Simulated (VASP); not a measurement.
# Sb2Ru (P-3m1) in VASP: notebook

Runs on Sb2Ru. Level: PBEsol. Tasks: single point.

Program: VASP 6.6.1. These are calculated values, not measurements. Logs are shortened: lines on timing, memory, paths and dates and some standing lists are left out, and cuts for length are marked.

**1. The cell of the first run**

It takes space group P-3m1 (No. 164, trigonal). Conventional cell: a = 3.471 Å, b = 3.471 Å, c = 5.856 Å, α = 90.00°, β = 90.00°, γ = 120.00°. Within 3.5 Å of Ru (site symmetry -3m) lie 6 Sb at 2.63 Å and 6 Ru at 3.47 Å. Sb (site symmetry 3m) has 3 Ru at 2.63 Å and 9 Sb at 3.16 to 3.47 Å within 3.5 Å.

**2. Single point, PBEsol (20.36 Å³/atom)**

File INCAR:

```
  PREC = Accurate
  ENCUT = 520
  EDIFF = 1E-6
  ISMEAR = 0
  SIGMA = 0.05
  LREAL = F
  LASPH = T
  NELM = 100
  ALGO = Normal
  ISIF = 2
  LWAVE = F
  LCHARG = T
  GGA = PS
  LELF = T
  LVHAR = T
  NBANDS = 19
```

File KPOINTS:

```
Automatic mesh
0
Gamma
  10 10 6
```

File POSCAR:

```
Sb2Ru
1.0
    3.4707562282      0.0000000000      0.0000000000
   -1.7353781141      3.0057630640      0.0000000000
    0.0000000000      0.0000000000      5.8561497567
Ru Sb
1 2
Direct
    0.0000000000      0.0000000000      0.0000000000
    0.3333333333      0.6666666667      0.2909415393
    0.6666666667      0.3333333333      0.7090584607
```

Potentials or basis: VASP PAW PBE potentials, release 64 (Ru_pv, Sb).

On the command line:

```sh
cat potpaw_PBE.64/Ru_pv/POTCAR potpaw_PBE.64/Sb/POTCAR > POTCAR
mpirun -np 1 vasp_std > vasp.out
```

OUTCAR:

```text
PREC = Accurate
   ENCUT = 520
   EDIFF = 1E-6
   ISMEAR = 0
   LREAL = F
   LASPH = T
   NELM = 100
   ISIF = 2
   GGA = PS

 ion  position               nearest neighbor table
   1  0.000  0.000  0.000-   2 2.63   3 2.63   3 2.63   2 2.63   3 2.63   2 2.63
   2  0.333  0.667  0.291-   1 2.63   1 2.63   1 2.63   3 3.16   3 3.16   3 3.16
   3  0.667  0.333  0.709-   1 2.63   1 2.63   1 2.63   2 3.16   2 3.16   2 3.16

  LATTYP: Found a hexagonal cell.
 ALAT       =     3.4707562282
 C/A-ratio  =     1.6872835116

  Lattice vectors:

 A1 = (   3.4707562282,   0.0000000000,   0.0000000000)
 A2 = (  -1.7353781141,   3.0057630640,   0.0000000000)
 A3 = (   0.0000000000,   0.0000000000,   5.8561497567)

Analysis of symmetry for initial positions (statically):
=====================================================================
 Subroutine PRICEL returns:
 Original cell was already a primitive cell.

 Routine SETGRP: Setting up the symmetry group for a
 hexagonal supercell.

 Subroutine GETGRP returns: Found 12 space group operations
 (whereof 12 operations were pure point group operations)
 out of a pool of 24 trial point group operations.

The static configuration has the point symmetry D_3d.

Analysis of symmetry for dynamics (positions and initial velocities):
=====================================================================
 Subroutine PRICEL returns:
 Original cell was already a primitive cell.

 Routine SETGRP: Setting up the symmetry group for a
 hexagonal supercell.

 Subroutine GETGRP returns: Found 12 space group operations
 (whereof 12 operations were pure point group operations)
 out of a pool of 24 trial point group operations.

The dynamic configuration has the point symmetry D_3d.

 Subroutine INISYM returns: Found 12 space group operations
 (whereof 12 operations are pure point group operations),
 and found     1 'primitive' translations

----------------------------------------------------------------------------------------

                                     Primitive cell

  volume of cell :      61.0929

  direct lattice vectors                    reciprocal lattice vectors
     3.470756228  0.000000000  0.000000000     0.288121647  0.166347110  0.000000000
    -1.735378114  3.005763064  0.000000000     0.000000000  0.332694221  0.000000000
     0.000000000  0.000000000  5.856149757     0.000000000  0.000000000  0.170760660

  length of vectors
     3.470756228  3.470756228  5.856149757     0.332694221  0.332694221  0.170760660

  position of ions in fractional coordinates (direct lattice)
     0.000000000  0.000000000  0.000000000
     0.333333333  0.666666667  0.290941539
     0.666666667  0.333333333  0.709058461

  ion indices of the primitive-cell ions
   primitive index   ion index
                 1           1
                 2           2
                 3           3

----------------------------------------------------------------------------------------

 KPOINTS: Automatic mesh

Automatic generation of k-mesh.
 Grid dimensions read from file:
 generate k-points for:   10   10    6

 Generating k-lattice:

  Cartesian coordinates                     Fractional coordinates (reciprocal lattice)
     0.028812165  0.016634711  0.000000000     0.100000000  0.000000000  0.000000000
     0.000000000  0.033269422  0.000000000     0.000000000  0.100000000  0.000000000
     0.000000000  0.000000000  0.028460110     0.000000000  0.000000000  0.166666667

  Length of vectors
     0.033269422  0.033269422  0.028460110

  Shift w.r.t. Gamma in fractional coordinates (k-lattice)
     0.000000000  0.000000000  0.000000000

 Subroutine IBZKPT returns following result:
 ===========================================

 Found     72 irreducible k-points:

 Following reciprocal coordinates:
            Coordinates               Weight
  0.000000  0.000000  0.000000      1.000000
  0.100000  0.000000  0.000000      6.000000
  0.200000  0.000000  0.000000      6.000000
  0.300000  0.000000  0.000000      6.000000
  0.400000  0.000000  0.000000      6.000000
  0.500000  0.000000  0.000000      3.000000
[... 16 lines left out ...]
  0.000000  0.400000  0.166667      6.000000
  0.500000  0.000000  0.166667      6.000000
 [... further k-points ...]
   k-points           NKPTS =     72   k-points in BZ     NKDIM =     72   number of bands    NBANDS=     19
   number of dos      NEDOS =    301   number of ions     NIONS =      3
   total plane-waves  NPLWV =  37632
   dimension x,y,z NGX =    28 NGY =   28 NGZ =   48
   dimension x,y,z NGXF=    56 NGYF=   56 NGZF=   96
   ions per type =               1   2
   NGX,Y,Z   is equivalent  to a cutoff of  13.41, 13.41, 13.63 a.u.
   NGXF,Y,Z  is equivalent  to a cutoff of  26.82, 26.82, 27.25 a.u.
 SYSTEM =  unknown system
   PREC   = accura    normal or accurate (medium, high low for compatibility)
   ISTART =      0    job   : 0-new  1-cont  2-samecut
   ICHARG =      2    charge: 1-file 2-atom 10-const
   ISPIN  =      1    spin polarized calculation?
   LNONCOLLINEAR =      F non collinear calculations
   LSORBIT =      F    spin-orbit coupling
   LASPH  =      T    aspherical Exc in radial PAW
   ENCUT  =  520.0 eV  38.22 Ry    6.18 a.u.   6.45  6.45 10.89*2*pi/ulx,y,z
   NELM   =    100;   NELMIN=  2; NELMDL= -5     # of ELM steps
   EDIFF  = 0.1E-05   stopping-criterion for ELM
   LREAL  =      F    real-space projection
   EDIFFG = 0.1E-04   stopping-criterion for IOM
   NSW    =      0    number of steps for IOM
   IBRION =     -1    ionic relax: 0-MD 1-quasi-New 2-CG
   NFREE  =      0    steps in history (QN), initial steepest desc. (CG)
   ISIF   =      2    stress and relaxation
   ISYM   =      2    0-nonsym 1-usesym 2-fastsym
   POTIM  = 0.5000    time-step for ionic-motion
   TEBEG  =    0.0;   TEEND  =   0.0 temperature during run
   PSTRESS=    0.0 pullay stress
   NELECT =      24.0000    total number of electrons
   NUPDOWN=      -1.0000    fix difference up-down
   EMIN   =  10.00;   EMAX   =-10.00  energy-range for DOS
   EFERMI =   0.00;   METHOD = LEGACY
   ISMEAR =     0;   SIGMA  =   0.05  broadening in eV -4-tet -1-fermi 0-gaus
   EFERMI_NEDOS =   21; number of points for ismear=-14 and -15
   IALGO  =     38    algorithm
   IMIX   =      4    mixing-type and parameters
[... 21 lines left out ...]

 Free energy of the ion-electron system (eV)
  ---------------------------------------------------
  ext. energy  EPLUGINS =         0.00000000
  ---------------------------------------------------
  free energy    TOTEN  =       -19.12428500 eV

  energy without entropy =      -19.12181710  energy(sigma->0) =      -19.12305105

 E-fermi :  10.4213     XC(G=0): -11.5751

 val. band max:       10.4198781250   @ k =   0.1000   0.1000   0.5000
 cond. band min:      10.4434807425   @ k =   0.2000   0.0000   0.3333
 fundamental gap:      0.0236026175
 Fermi energy:        10.4213229498

 k-point     1 :       0.0000    0.0000    0.0000
  band No.  band energies     occupation
      1     -32.0392      2.00000
      2     -31.8255      2.00000
      3     -31.8255      2.00000
      4      -2.6924      2.00000
      5       0.8294      2.00000
      6       3.8291      2.00000
[... 11 lines left out ...]
     18      19.0769      0.00000
     19      19.0769      0.00000

 k-point     2 :       0.1000    0.0000    0.0000
  band No.  band energies     occupation
      1     -32.0379      2.00000
      2     -31.8315      2.00000
      3     -31.8269      2.00000
      4      -2.5225      2.00000
      5       0.9062      2.00000
      6       4.0220      2.00000
[... 11 lines left out ...]
     18      18.5810      0.00000
     19      19.5209      0.00000

 k-point     3 :       0.2000    0.0000    0.0000
  band No.  band energies     occupation
      1     -32.0344      2.00000
      2     -31.8473      2.00000
      3     -31.8306      2.00000
      4      -2.0197      2.00000
      5       1.1173      2.00000
      6       4.5719      2.00000
[... 11 lines left out ...]
     18      18.5919      0.00000
     19      19.2089      0.00000

 k-point     4 :       0.3000    0.0000    0.0000
  band No.  band energies     occupation
      1     -32.0301      2.00000
      2     -31.8668      2.00000
      3     -31.8352      2.00000
      4      -1.2106      2.00000
      5       1.3817      2.00000
      6       5.3595      2.00000
[... 11 lines left out ...]
     18      18.0266      0.00000
     19      18.1523      0.00000

 k-point     5 :       0.4000    0.0000    0.0000
  band No.  band energies     occupation
      1     -32.0266      2.00000
      2     -31.8824      2.00000
      3     -31.8390      2.00000
      4      -0.1702      2.00000
      5       1.4697      2.00000
      6       4.7256      2.00000
[... 11 lines left out ...]
     18      17.3865      0.00000
     19      18.7885      0.00000

 k-point     6 :       0.5000    0.0000    0.0000
  band No.  band energies     occupation
      1     -32.0253      2.00000
      2     -31.8884      2.00000
      3     -31.8404      2.00000
      4       0.7247      2.00000
      5       1.0956      2.00000
      6       4.0988      2.00000
[... 11 lines left out ...]
     18      17.1284      0.00000
     19      18.5126      0.00000

 k-point     7 :       0.1000    0.1000    0.0000
  band No.  band energies     occupation
      1     -32.0355      2.00000
      2     -31.8420      2.00000
      3     -31.8299      2.00000
      4      -2.1860      2.00000
      5       1.0512      2.00000
      6       4.3941      2.00000
[... 11 lines left out ...]
     18      18.0738      0.00000
     19      19.5476      0.00000

 k-point     8 :       0.2000    0.1000    0.0000
  band No.  band energies     occupation
      1     -32.0316      2.00000
      2     -31.8585      2.00000
      3     -31.8352      2.00000
      4      -1.5289      2.00000
      5       1.2986      2.00000
      6       5.0686      2.00000
[... 256 lines left out ...]
 k-point    20 :       0.3000    0.0000    0.1667
  band No.  band energies     occupation
      1     -32.0301      2.00000
      2     -31.8668      2.00000
      3     -31.8352      2.00000
      4      -1.0934      2.00000
      5       1.0461      2.00000
      6       5.6471      2.00000
[... 11 lines left out ...]
     18      17.2649      0.00000
     19      18.1553      0.00000

 k-point    21 :       0.0000    0.3000    0.1667
  band No.  band energies     occupation
      1     -32.0301      2.00000
      2     -31.8668      2.00000
      3     -31.8352      2.00000
      4      -1.1502      2.00000
      5       1.2890      2.00000
      6       5.1380      2.00000
[... 11 lines left out ...]
     18      16.8185      0.00000
     19      19.0566      0.00000

 k-point    22 :       0.4000    0.0000    0.1667
  band No.  band energies     occupation
      1     -32.0266      2.00000
      2     -31.8824      2.00000
      3     -31.8390      2.00000
      4      -0.0357      2.00000
      5       1.1955      2.00000
      6       4.9558      2.00000
[... 11 lines left out ...]
     18      17.4986      0.00000
     19      18.1394      0.00000

 k-point    23 :       0.0000    0.4000    0.1667
  band No.  band energies     occupation
      1     -32.0266      2.00000
      2     -31.8824      2.00000
      3     -31.8390      2.00000
      4      -0.1991      2.00000
      5       1.6817      2.00000
      6       4.5156      2.00000
[... 11 lines left out ...]
     18      17.1732      0.00000
     19      18.5950      0.00000

 k-point    24 :       0.5000    0.0000    0.1667
  band No.  band energies     occupation
      1     -32.0253      2.00000
      2     -31.8884      2.00000
      3     -31.8404      2.00000
      4       0.6118      2.00000
      5       1.2877      2.00000
      6       4.1621      2.00000
[... 11 lines left out ...]
     18      17.4015      0.00000
     19      18.7451      0.00000

 [... further k-points ...]

------------------------ aborting loop because EDIFF is reached ----------------------------------------

  FORCE on cell =-STRESS in cart. coord.  units (eV):
  Direction    XX          YY          ZZ          XY          YZ          ZX
  --------------------------------------------------------------------------------------
  -------------------------------------------------------------------------------------
  Total        1.5066831      1.5066831      1.4739730     -0.0000000      0.0000000      0.0000000
  in kB       39.5131341     39.5131341     38.6553030     -0.0000000      0.0000000      0.0000000
  external PRESSURE =      39.2271904 kB  Pullay stress =       0.0000000 kB

 VOLUME and BASIS-vectors are now :
 -----------------------------------------------------------------------------
  energy-cutoff  :      520.00
  volume of cell :       61.09
      direct lattice vectors                 reciprocal lattice vectors
     3.470756228  0.000000000  0.000000000     0.288121647  0.166347110  0.000000000
    -1.735378114  3.005763064  0.000000000     0.000000000  0.332694221  0.000000000
     0.000000000  0.000000000  5.856149757     0.000000000  0.000000000  0.170760660

 POSITION                                       TOTAL-FORCE (eV/Angst)
 -----------------------------------------------------------------------------------
      0.00000      0.00000      0.00000         0.000000     -0.000000      0.000000
     -0.00000      2.00384      1.70380        -0.000000     -0.000000     -0.023516
      1.73538      1.00192      4.15235         0.000000      0.000000      0.023516
 -----------------------------------------------------------------------------------
    total drift:                                0.000000      0.000000      0.000000

  FREE ENERGIE OF THE ION-ELECTRON SYSTEM (eV)
  ---------------------------------------------------
  free  energy   TOTEN  =       -19.1242850017 eV

  energy  without entropy=      -19.1218170982  energy(sigma->0) =      -19.12305105
```

Run time: 1.8 min. Hardware: 1 thread of Oxide Virtual Turin-like, shared host; peak memory 0.2 GiB.

Results:

```yaml
Free_energy: -19.1243 eV
Pressure: 3.9 GPa
Largest_force: 0.024 eV/Å
Band_gap_on_the_k_mesh: zero (bands 12 and 13 overlap by 4.21 eV)
```

Forces on the atoms (eV/Å):
```
Ru   0.000  0.000  0.000
Sb   0.000  0.000 -0.024
Sb   0.000  0.000  0.024
```

Stress tensor (GPa, compression positive):
```
3.95 0.00 0.00
0.00 3.95 0.00
0.00 0.00 3.87
```

Levels at points of the mesh, in eV from the Fermi level:
```tsv
k point	band 8	band 9	band 10	band 11	band 12	band 13	band 14	band 15	band 16	band 17
(0.00, 0.00, 0.00)	-2.88	-1.90	-1.65	-1.65	3.77	3.77	3.79	4.17	4.17	6.34
(0.50, 0.00, 0.00)	-3.59	-2.89	-2.47	-1.21	-0.51	-0.43	0.58	1.89	5.19	5.28
(0.00, 0.00, 0.50)	-2.81	-2.69	-1.66	-1.66	1.47	2.66	2.66	5.77	5.77	7.23
(0.50, 0.00, 0.50)	-3.53	-3.23	-2.47	-0.51	0.25	1.03	1.38	2.35	4.36	4.98
```

Caveat: the cell stands under pressure; the PAW data sets were made with another functional, which shifts forces and pressure a little; spin-orbit coupling is left out, which moves the levels of the heavy elements.

**3. Single point, PBEsol (20.79 Å³/atom)**

This run uses another cell than the first one, of 20.79 Å³/atom.

File INCAR:

```
SYSTEM = Sb2Ru
PREC = Accurate ; ENCUT = 520
EDIFF = 1E-6 ; ISMEAR = 0
SIGMA = 0.05 ; LREAL = .FALSE.
LASPH = .TRUE. ; NELM = 100
ALGO = Normal ; ISIF = 2
LWAVE = .FALSE. ; LCHARG = .FALSE.
GGA = PS ; NBANDS = 19
```

File KPOINTS:

```
Automatic mesh
0
G
  10 10 6
  0 0 0
```

File POSCAR:

```
Sb2Ru
1.0
    3.4985737845      0.0000000000      0.0000000000
   -1.7492868922      3.0298537744      0.0000000000
    0.0000000000      0.0000000000      5.8834648760
Ru Sb
1 2
Direct
    0.0000000000      0.0000000000      0.0000000000
    0.3333333333      0.6666666667      0.2889507070
    0.6666666667      0.3333333333      0.7110492930
```

Potentials or basis: VASP PAW PBE potentials, release 64 (Ru_pv, Sb).

On the command line:

```sh
cat potpaw_PBE.64/Ru_pv/POTCAR potpaw_PBE.64/Sb/POTCAR > POTCAR
mpirun -np 1 vasp_std > vasp.out
```

Run time: 1.9 min. Hardware: 1 thread of Oxide Virtual Turin-like, shared host; peak memory 0.2 GiB.

Results (log left out):

```
Free energy            : -19.1474 eV
Pressure               : 1.7 GPa
Largest force          : 0.022 eV/Å
Band gap on the k mesh : zero (bands 12 and 13 overlap by 4.07 eV)
```

Forces on the atoms (eV/Å):
```
Ru   0.000  0.000  0.000
Sb   0.000  0.000 -0.022
Sb   0.000  0.000  0.022
```

Stress tensor (GPa, compression positive):
```
1.78 0.00 0.00
0.00 1.78 0.00
0.00 0.00 1.65
```

Levels at points of the mesh, in eV from the Fermi level:
```tsv
k point	band 8	band 9	band 10	band 11	band 12	band 13	band 14	band 15	band 16	band 17
(0.00, 0.00, 0.00)	-2.84	-1.79	-1.60	-1.60	3.67	3.67	3.71	4.15	4.15	6.28
(0.50, 0.00, 0.00)	-3.50	-2.84	-2.42	-1.16	-0.51	-0.39	0.53	1.89	5.20	5.26
(0.00, 0.00, 0.50)	-2.78	-2.57	-1.61	-1.61	1.41	2.62	2.62	5.68	5.68	7.24
(0.50, 0.00, 0.50)	-3.43	-3.16	-2.37	-0.51	0.22	1.00	1.32	2.40	4.41	4.89
```

Caveat: the PAW data sets were made with another functional, which shifts forces and pressure a little; spin-orbit coupling is left out, which moves the levels of the heavy elements.

**4. Single point, PBEsol**

This run uses another cell than the first one, of 21.21 Å³/atom.

File INCAR:

```
SYSTEM = Sb2Ru
PREC = Accurate
ENCUT = 520
EDIFF = 1E-6
ISMEAR = 0
SIGMA = 0.05
LREAL = .False.
LASPH = .True.
NELM = 100
ALGO = Normal
ISIF = 2
LWAVE = .False.
LCHARG = .False.
GGA = PS
NBANDS = 19
```

File KPOINTS:

```
regular mesh
0
Gamma
  10 10 6
  0 0 0
```

File POSCAR:

```
Sb2Ru
1.0
    3.5265094451      0.0000000000      0.0000000000
   -1.7632547225      3.0540467661      0.0000000000
    0.0000000000      0.0000000000      5.9087968909
Ru Sb
1 2
Direct
    0.0000000000      0.0000000000      0.0000000000
    0.3333333333      0.6666666667      0.2866812449
    0.6666666667      0.3333333333      0.7133187551
```

On the command line:

```sh
cat potpaw_PBE.64/Ru_pv/POTCAR potpaw_PBE.64/Sb/POTCAR > POTCAR
mpirun -np 1 vasp_std > vasp.out
```

Wall time 94 s (1 thread of Oxide Virtual Turin-like, shared host); peak memory 0.21 GiB.

It converged, with:

```yaml
Free_energy: -19.1544 eV
Pressure: -0.1 GPa
Largest_force: 0.018 eV/Å
Band_gap_on_the_k_mesh: zero (bands 12 and 13 overlap by 3.93 eV)
```

Forces in eV/Å, atoms in the order of the input:
```
Ru   0.000  0.000  0.000
Sb   0.000  0.000 -0.018
Sb   0.000  0.000  0.018
```

Stress tensor (GPa, compression positive):
```
-0.08  0.00  0.00
 0.00 -0.08  0.00
 0.00  0.00 -0.20
```

Levels at points of the mesh, in eV from the Fermi level:
```
           k point  band 9  band 10  band 11  band 12  band 13  band 14  band 15  band 16
(0.00, 0.00, 0.00)   -1.69    -1.56    -1.56     3.57     3.57     3.62     4.13     4.13
(0.50, 0.00, 0.00)   -2.80    -2.37    -1.12    -0.52    -0.36     0.49     1.89     5.11
(0.00, 0.00, 0.50)   -2.45    -1.57    -1.57     1.35     2.58     2.58     5.59     5.59
(0.50, 0.00, 0.50)   -3.11    -2.26    -0.52     0.19     0.97     1.25     2.45     4.47
```

Caveat: the PAW data sets were made with another functional, which shifts forces and pressure a little; spin-orbit coupling is left out, which moves the levels of the heavy elements.

**5. Summary**

| cell | gap on the mesh (eV) | pressure (GPa) | largest force (eV/Å) |
| --- | --- | --- | --- |
| a = 3.471, b = 3.471, c = 5.856 Å, angles 90.0, 90.0, 120.0°, 3 atoms, atomic positions A | none | 3.9 | 0.02 |
| a = 3.499, b = 3.499, c = 5.883 Å, angles 90.0, 90.0, 120.0°, 3 atoms, atomic positions B | none | 1.7 | 0.02 |
| a = 3.527, b = 3.527, c = 5.909 Å, angles 90.0, 90.0, 120.0°, 3 atoms, atomic positions C | none | -0.1 | 0.02 |

Alike in all rows: task single point; level PBEsol; potentials or basis VASP PAW PBE potentials, release 64 (Ru_pv, Sb); no spin polarisation; k mesh 10 × 10 × 6; cutoff (eV) 520; smearing gaussian 0.05 eV.

Caveats: the PAW data sets were made with another functional, which shifts forces and pressure a little; spin-orbit coupling is left out, which moves the levels of the heavy elements; the cell stands under pressure (at least some runs).

Absolute energies hang on the potentials; compare differences alone.

The gap in the log of VASP goes by the Fermi energy; the results here count the filled bands.